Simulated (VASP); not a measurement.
Computed with PBE GGA + U (Dudarev), VASP's PBE PAW potentials (set 64) (plane waves; VASP 6.6.1).

Input for VASP

File KPOINTS:
```
Regular mesh
0
G
 9 9 5
0 0 0
```

**POSCAR**
```
MnAs
1
    1.8600000000    -3.2216140000     0.0000000000
    1.8600000000     3.2216140000     0.0000000000
    0.0000000000     0.0000000000     5.7000000000
Mn As
2 2
Direct
  0.0000000000   0.0000000000   0.5000000000
  0.0000000000   0.0000000000   0.0000000000
  0.3333330000   0.6666670000   0.2500000000
  0.6666670000   0.3333330000   0.7500000000
```

### INCAR
```
LORBIT  =  10
SIGMA  =  0.1   # width (eV)
LCHARG  =  .False.
NELM  =  100
LMAXMIX  =  4   # l cut-off of mixed one-centre charges
LASPH  =  .True.
LREAL  =  .False.
GGA  =  PE   # PBE
EDIFF  =  1E-6   # SCF stop (eV)
LDAU  =  .True.
LWAVE  =  .False.
SYSTEM  =  MnAs
LDAUJ  =  0 0
LDAUU  =  3.0 0
ISPIN  =  2   # spin-polarised
MAGMOM  =  2*3.6 2*0.0
PREC  =  Accurate
LDAUL  =  2 -1
ISMEAR  =  1
ALGO  =  Normal
ISIF  =  2
LDAUTYPE  =  2   # Dudarev
ENCUT  =  400
LDAUPRINT  =  1
```

POTCAR, in this order: Mn_pv As (PBE.64 set). Program: vasp_std.

What VASP printed:

File OUTCAR:
```
 ion  position               nearest neighbor table
   1  0.000  0.000  0.500-   3 2.58   4 2.58   4 2.58   3 2.58   4 2.58   3 2.58   2 2.85   2 2.85
  LATTYP: Found a hexagonal cell.
 ALAT       =     3.7199995652
 C/A-ratio  =     1.5322582436
 Subroutine PRICEL returns:
 Original cell was already a primitive cell.
 Subroutine GETGRP returns: Found 24 space group operations
The static configuration has the point symmetry D_3d.
 The point group associated with its full space group is D_6h.
The dynamic configuration has the point symmetry D_3d.
The overall configuration has the point symmetry D_3d.
 Subroutine INISYM returns: Found 24 space group operations
 Subroutine IBZKPT returns following result:
 Found     36 irreducible k-points:

 Following reciprocal coordinates:
            Coordinates               Weight
  0.000000  0.000000  0.000000      1.000000
  0.111111  0.000000  0.000000      6.000000
  0.222222 -0.000000  0.000000      6.000000
  0.333333  0.000000  0.000000      6.000000
  0.444444 -0.000000  0.000000      6.000000
  0.111111  0.111111  0.000000      6.000000
  0.222222  0.111111  0.000000     12.000000
  0.333333  0.111111  0.000000     12.000000
  0.444444  0.111111  0.000000      6.000000
  0.222222  0.222222  0.000000      6.000000
  0.333333  0.222222  0.000000     12.000000
  0.333333  0.333333  0.000000      2.000000
  0.000000  0.000000  0.200000      2.000000
  0.111111  0.000000  0.200000     12.000000
  0.222222 -0.000000  0.200000     12.000000
  0.333333  0.000000  0.200000     12.000000
  0.444444 -0.000000  0.200000     12.000000
  0.111111  0.111111  0.200000     12.000000
  0.222222  0.111111  0.200000     24.000000
  0.333333  0.111111  0.200000     24.000000
  0.444444  0.111111  0.200000     12.000000
  0.222222  0.222222  0.200000     12.000000
  0.333333  0.222222  0.200000     24.000000
  0.333333  0.333333  0.200000      4.000000
  0.000000  0.000000  0.400000      2.000000
  0.111111  0.000000  0.400000     12.000000
  0.222222 -0.000000  0.400000     12.000000
  0.333333  0.000000  0.400000     12.000000
  0.444444 -0.000000  0.400000     12.000000
  0.111111  0.111111  0.400000     12.000000
  0.222222  0.111111  0.400000     24.000000
  0.333333  0.111111  0.400000     24.000000
  0.444444  0.111111  0.400000     12.000000
  0.222222  0.222222  0.400000     12.000000
  0.333333  0.222222  0.400000     24.000000
  0.333333  0.333333  0.400000      4.000000
   k-points           NKPTS =     36   k-points in BZ     NKDIM =     36   number of bands    NBANDS=     26
   number of dos      NEDOS =    301   number of ions     NIONS =      4
   total plane-waves  NPLWV =  23040
   dimension x,y,z NGX =    24 NGY =   24 NGZ =   40
   dimension x,y,z NGXF=    48 NGYF=   48 NGZF=   80
   ions per type =               2   2
   PREC   = accura    normal or accurate (medium, high low for compatibility)
   ISTART =      0    job   : 0-new  1-cont  2-samecut
   ICHARG =      2    charge: 1-file 2-atom 10-const
   ISPIN  =      2    spin polarized calculation?
   LNONCOLLINEAR =      F non collinear calculations
   LSORBIT =      F    spin-orbit coupling
   INIWAV =      1    electr: 0-lowe 1-rand  2-diag
   ENCUT  =  400.0 eV  29.40 Ry    5.42 a.u.   6.07  6.07  9.30*2*pi/ulx,y,z
   NELM   =    100;   NELMIN=  2; NELMDL= -5     # of ELM steps
   EDIFF  = 0.1E-05   stopping-criterion for ELM
   LREAL  =      F    real-space projection
   NLSPLINE    = F    spline interpolate recip. space projectors
   LMAXMIX     =    4 max onsite mixed and CHGCAR
   VOSKOWN=      0    Vosko Wilk Nusair interpolation
   EDIFFG = 0.1E-04   stopping-criterion for IOM
...
```

### OSZICAR
```
       N       E                     dE             d eps       ncg     rms          rms(c)
DAV:   1     0.297604547784E+03    0.29760E+03   -0.17531E+04  4240   0.123E+03
DAV:   2    -0.797175606565E+01   -0.30558E+03   -0.29282E+03  3810   0.365E+02
DAV:   3    -0.250453482813E+02   -0.17074E+02   -0.16644E+02  4334   0.933E+01
DAV:   4    -0.254148687018E+02   -0.36952E+00   -0.36781E+00  4112   0.129E+01
DAV:   5    -0.254195521292E+02   -0.46834E-02   -0.46810E-02  4276   0.171E+00    0.161E+01
DAV:   6    -0.256824201067E+02   -0.26287E+00   -0.30485E+01  3976   0.581E+01    0.192E+01
DAV:   7    -0.245896495740E+02    0.10928E+01   -0.63331E+00  3924   0.296E+01    0.744E+00
DAV:   8    -0.247148658095E+02   -0.12522E+00   -0.50071E-01  4342   0.515E+00    0.457E+00
DAV:   9    -0.246749728490E+02    0.39893E-01   -0.12769E-01  4402   0.328E+00    0.210E+00
DAV:  10    -0.247154732096E+02   -0.40500E-01   -0.43011E-02  4282   0.226E+00    0.621E-01
DAV:  11    -0.247185714602E+02   -0.30983E-02   -0.68011E-03  4230   0.549E-01    0.156E-01
DAV:  12    -0.247188764665E+02   -0.30501E-03   -0.69792E-04  3952   0.193E-01    0.820E-02
DAV:  13    -0.247189617258E+02   -0.85259E-04   -0.11489E-04  4612   0.749E-02    0.509E-02
DAV:  14    -0.247189758902E+02   -0.14164E-04   -0.24500E-05  4296   0.398E-02    0.354E-02
DAV:  15    -0.247189860780E+02   -0.10188E-04   -0.70457E-06  3636   0.236E-02    0.129E-02
DAV:  16    -0.247189881613E+02   -0.20834E-05   -0.35039E-06  3304   0.130E-02    0.407E-03
DAV:  17    -0.247189882716E+02   -0.11026E-06   -0.63725E-07  1988   0.558E-03
   1 F= -.24718988E+02 E0= -.24719053E+02  d E =0.194409E-03  mag=     7.7924
```

File OUTCAR:
```
------------------------ aborting loop because EDIFF is reached ----------------------------------------
  FORCE on cell =-STRESS in cart. coord.  units (eV):
  Direction    XX          YY          ZZ          XY          YZ          ZX
  --------------------------------------------------------------------------------------
  Total        3.6671057      3.6671046      4.3100155     -0.0000000      0.0000000      0.0000000
  in kB       86.0087650     86.0087382    101.0876523     -0.0000000      0.0000000      0.0000000
  external PRESSURE =      91.0350518 kB  Pullay stress =       0.0000000 kB
  volume of cell :       68.31
      direct lattice vectors                 reciprocal lattice vectors
     1.860000000 -3.221614000  0.000000000     0.268817204 -0.155201709  0.000000000
     1.860000000  3.221614000  0.000000000     0.268817204  0.155201709  0.000000000
     0.000000000  0.000000000  5.700000000     0.000000000  0.000000000  0.175438596
 POSITION                                       TOTAL-FORCE (eV/Angst)
 -----------------------------------------------------------------------------------
      0.00000      0.00000      2.85000        -0.000000     -0.000000      0.000000
      0.00000      0.00000      0.00000        -0.000000     -0.000000      0.000000
      1.86000      1.07387      1.42500         0.000000      0.000000     -0.000000
      1.86000     -1.07387      4.27500         0.000000     -0.000000     -0.000000
 -----------------------------------------------------------------------------------
    total drift:                               -0.000000     -0.000000     -0.000000
  FREE ENERGIE OF THE ION-ELECTRON SYSTEM (eV)
  ---------------------------------------------------
  free  energy   TOTEN  =       -24.7189882716 eV

  energy  without entropy=      -24.7191826803  energy(sigma->0) =      -24.71905307

 total charge

# of ion       s       p       d       tot
------------------------------------------
    1        0.291   6.261   4.969  11.522
    2        0.291   6.261   4.969  11.522
    3        1.241   1.560   0.040   2.841
    4        1.241   1.560   0.040   2.841
--------------------------------------------------
tot          3.064  15.643  10.019  28.726

 magnetization (x)

# of ion       s       p       d       tot
------------------------------------------
    1        0.043   0.035   3.938   4.016
    2        0.043   0.035   3.938   4.016
    3        0.020  -0.212   0.010  -0.181
    4        0.020  -0.212   0.010  -0.181
--------------------------------------------------
tot          0.127  -0.352   7.896   7.670
```
(Selected blocks of OUTCAR.)

**OUTCAR**
```
 val. band max:        7.0459926224   @ k =   0.2222   0.1111   0.0000

 cond. band min:       7.0714988629   @ k =   0.1111   0.0000   0.0000


 Fermi energy:         7.0482818134

 spin component 1

 k-point     1 :       0.0000    0.0000    0.0000
  band No.  band energies     occupation
      1     -43.6676      1.00000
      2     -43.6676      1.00000
      3     -43.6602      1.00000
      4     -43.6580      1.00000
      5     -43.6580      1.00000
      6     -43.5675      1.00000
      7      -6.2337      1.00000
      8      -3.6544      1.00000
      9       0.1452      1.00000
     10       1.5817      1.00000
     11       1.5817      1.00000
     12       1.6855      1.00000
     13       2.3237      1.00000
     14       2.3237      1.00000
     15       2.5907      1.00000
     16       2.5908      1.00000
     17       3.2991      1.00000
     18       3.2991      1.00000
     19       4.6328      1.00000
     20       7.4635     -0.00000
     21       7.4635     -0.00000
     22       8.4768     -0.00000
     23       9.1724      0.00000
     24       9.1724      0.00000
     25      10.5093      0.00000
     26      11.6586      0.00000

 k-point     2 :       0.1111    0.0000    0.0000
  band No.  band energies     occupation
      1     -43.6684      1.00000
      2     -43.6678      1.00000
      3     -43.6601      1.00000
      4     -43.6589      1.00000
      5     -43.6584      1.00000
      6     -43.5669      1.00000
      7      -6.0829      1.00000
      8      -3.6426      1.00000
      9       0.3209      1.00000
     10       1.6170      1.00000
     11       1.6288      1.00000
     12       1.6764      1.00000
     13       2.2598      1.00000
     14       2.3054      1.00000
     15       2.5190      1.00000
     16       2.6360      1.00000
     17       3.2526      1.00000
     18       3.2954      1.00000
     19       4.6119      1.00000
     20       6.3861      1.00000
...
```

The moments were started parallel, and other spin orders were not tried in this run.

The compound is MnAs in the NiAs type structure. The cell was not relaxed at this level. The run is one of a series of settings (LDAU = .TRUE., LDAUJ = 0 0, LDAUL = 2 -1, LDAUTYPE = 2, LDAUU = 3.0 0 against the base run), some of them coarse on purpose.
